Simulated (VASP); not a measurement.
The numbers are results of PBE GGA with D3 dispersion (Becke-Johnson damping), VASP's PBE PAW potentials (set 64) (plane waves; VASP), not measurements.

A VASP calculation is set up with these files.

File KPOINTS:
```
Automatic mesh
0
Gamma
1 1 1
0 0 0
```

**POSCAR**
```
F2
1
   12.0000000000     0.0000000000     0.0000000000
    0.0000000000    12.5000000000     0.0000000000
    0.0000000000     0.0000000000    13.0000000000
F
2
Direct
  0.5000000000   0.5000000000   0.5546390000
  0.5000000000   0.5000000000   0.4453610000
```

INCAR:
```
SYSTEM = F2
PREC = Normal
ENCUT = 450
EDIFF = 1E-5
NELM = 100
ALGO = Normal
LREAL = Auto
LASPH = .TRUE.
ISMEAR = 0
SIGMA = 0.05
GGA = PE
IVDW = 12
LWAVE = .TRUE.
LCHARG = .FALSE.
NELMIN = 4
SYMPREC = 1E-4
IBRION = 2
ISIF = 2
NSW = 70
EDIFFG = -0.03
```

POTCAR, in this order: F (PBE.64 set). Program: vasp_gam.

The run wrote:

**OSZICAR**
```
       N       E                     dE             d eps       ncg     rms          rms(c)
DAV:   1     0.192894857612E+03    0.19289E+03   -0.31010E+03    30   0.646E+02
DAV:   2     0.668570333661E+02   -0.12604E+03   -0.12465E+03    38   0.117E+02
DAV:   3    -0.180033533708E+00   -0.67037E+02   -0.66979E+02    36   0.125E+02
DAV:   4    -0.439633190706E+01   -0.42163E+01   -0.42056E+01    28   0.385E+01
DAV:   5    -0.444345862861E+01   -0.47127E-01   -0.47127E-01    30   0.410E+00    0.794E+00
DAV:   6    -0.378595191803E+01    0.65751E+00   -0.33258E-01    30   0.656E+00    0.446E+00
DAV:   7    -0.360951847412E+01    0.17643E+00   -0.38454E-01    22   0.709E+00    0.473E-01
DAV:   8    -0.360896263965E+01    0.55583E-03   -0.50994E-02    22   0.184E+00    0.872E-02
DAV:   9    -0.360923139371E+01   -0.26875E-03   -0.59879E-04    36   0.209E-01    0.498E-02
DAV:  10    -0.360987722948E+01   -0.64584E-03   -0.12818E-04    36   0.101E-01    0.145E-02
DAV:  11    -0.361015787780E+01   -0.28065E-03   -0.30192E-05    36   0.438E-02    0.744E-03
DAV:  12    -0.361028159557E+01   -0.12372E-03   -0.33605E-06    14   0.155E-02    0.404E-03
DAV:  13    -0.361058386529E+01   -0.30227E-03   -0.37107E-05    22   0.321E-02    0.223E-03
DAV:  14    -0.361063840373E+01   -0.54538E-04   -0.36791E-06    30   0.125E-02    0.205E-03
DAV:  15    -0.361068813681E+01   -0.49733E-04   -0.18046E-06    25   0.897E-03    0.923E-04
DAV:  16    -0.361069823676E+01   -0.10100E-04   -0.17148E-07    17   0.310E-03    0.637E-04
DAV:  17    -0.361070580939E+01   -0.75726E-05   -0.21994E-07    17   0.273E-03
   1 F= -.36152820E+01 E0= -.36152820E+01  d E =-.361528E+01
       N       E                     dE             d eps       ncg     rms          rms(c)
DAV:   1    -0.360919492626E+01    0.15033E-02   -0.56699E-01    25   0.785E+00    0.245E-01
DAV:   2    -0.360865734274E+01    0.53758E-03   -0.76066E-03    22   0.931E-01    0.140E-01
DAV:   3    -0.360947200380E+01   -0.81466E-03   -0.21049E-04    22   0.152E-01    0.396E-02
DAV:   4    -0.360963681045E+01   -0.16481E-03   -0.19264E-05    25   0.526E-02    0.101E-02
DAV:   5    -0.360968498883E+01   -0.48178E-04   -0.40510E-06    17   0.259E-02    0.185E-03
DAV:   6    -0.360968801258E+01   -0.30238E-05   -0.38494E-07    17   0.610E-03
   2 F= -.36142648E+01 E0= -.36142648E+01  d E =0.101721E-02
       N       E                     dE             d eps       ncg     rms          rms(c)
DAV:   1    -0.361066378464E+01   -0.97880E-03   -0.28416E-01    22   0.557E+00    0.172E-01
DAV:   2    -0.361035138140E+01    0.31240E-03   -0.37228E-03    22   0.647E-01    0.994E-02
DAV:   3    -0.361075790745E+01   -0.40653E-03   -0.12754E-04    22   0.117E-01    0.271E-02
DAV:   4    -0.361088127330E+01   -0.12337E-03   -0.88030E-06    22   0.352E-02    0.784E-03
DAV:   5    -0.361092404769E+01   -0.42774E-04   -0.18330E-06    14   0.171E-02    0.118E-03
DAV:   6    -0.361092505995E+01   -0.10123E-05   -0.26409E-07    17   0.537E-03
   3 F= -.36155014E+01 E0= -.36155014E+01  d E =-.219395E-03
```

OUTCAR:
```
------------------------ aborting loop because EDIFF is reached ----------------------------------------
 Edisp (eV)   -0.00458
  FORCE on cell =-STRESS in cart. coord.  units (eV):
  Direction    XX          YY          ZZ          XY          YZ          ZX
  --------------------------------------------------------------------------------------
  Total      -0.86719    -0.91192    -0.53407     0.00000     0.00000     0.00000
  in kB      -0.71251    -0.74926    -0.43880     0.00000     0.00000     0.00000
  external pressure =       -0.63 kB  Pullay stress =        0.00 kB
  volume of cell :     1950.00
      direct lattice vectors                 reciprocal lattice vectors
    12.000000000  0.000000000  0.000000000     0.083333333  0.000000000  0.000000000
     0.000000000 12.500000000  0.000000000     0.000000000  0.080000000  0.000000000
     0.000000000  0.000000000 13.000000000     0.000000000  0.000000000  0.076923077
 POSITION                                       TOTAL-FORCE (eV/Angst)
 -----------------------------------------------------------------------------------
      6.00000      6.25000      7.21206         0.000000      0.000000      0.002471
      6.00000      6.25000      5.78794         0.000000     -0.000000     -0.002471
 -----------------------------------------------------------------------------------
    total drift:                                0.000000      0.000000     -0.000000
  FREE ENERGIE OF THE ION-ELECTRON SYSTEM (eV)
  ---------------------------------------------------
  free  energy   TOTEN  =        -3.6155013801 eV

  energy  without entropy=       -3.6155013801  energy(sigma->0) =       -3.61550138

 reached required accuracy - stopping structural energy minimisation
```
(Selected blocks of OUTCAR.)

### CONTCAR
```
F2
   1.00000000000000
    12.0000000000000000    0.0000000000000000    0.0000000000000000
     0.0000000000000000   12.5000000000000000    0.0000000000000000
     0.0000000000000000    0.0000000000000000   13.0000000000000000
  F
     2
Direct
     0.5000000000000000    0.5000000000000000    0.5547734621436771
     0.5000000000000000    0.5000000000000000    0.4452265378563230
```

The box is held fixed (ISIF = 2) and only the atoms move, so the printed stress doesn't affect the relaxed bond length.

The cell is a molecule in a box.
